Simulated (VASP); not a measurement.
Data:

```
AlB2
1.0
    1.45068    -2.51264     0.00000
    1.45068     2.51264     0.00000
    0.00000     0.00000     3.10170
Al B
1 2
Direct
  0.00000   0.00000   0.00000
  0.33333   0.66667   0.50000
  0.66667   0.33333   0.50000
```

These are PBE GGA, VASP's PBE PAW potentials (set 64) (plane waves; VASP 6.6.1) values and carry that method's errors. Settings: 620 eV cut-off, 12×12×10 Γ-centred mesh, first-order Methfessel-Paxton smearing of 0.10 eV, potentials Al B.

Energy and stress use the plane-wave basis of the starting cell.

The ions, cell shape and volume at an external pressure of 45.0 GPa are relaxed. Predict the relaxed structure.

```
AlB2
1.0
    1.43164    -2.47967     0.00000
    1.43164     2.47967     0.00000
    0.00000     0.00000     3.03755
Al B
1 2
Cartesian
  0.00000   0.00000   0.00000
  1.43164   0.82656   1.51877
  1.43164  -0.82656   1.51877
```
Space group P6/mmm (191), at a tolerance of 0.03 Å.

How do energy and volume change from the first to the last step?

The energy (σ→0) changes by +81.2 meV/atom and the volume by -4.6 %, in 6 ionic steps.

The compound is AlB2 in the AlB2 type structure. This run relaxes it under an external pressure of 45 GPa. Symmetry was kept, so distortions that lower it aren't found. The electron count is odd and the run is not spin-polarised, which forces a metal.
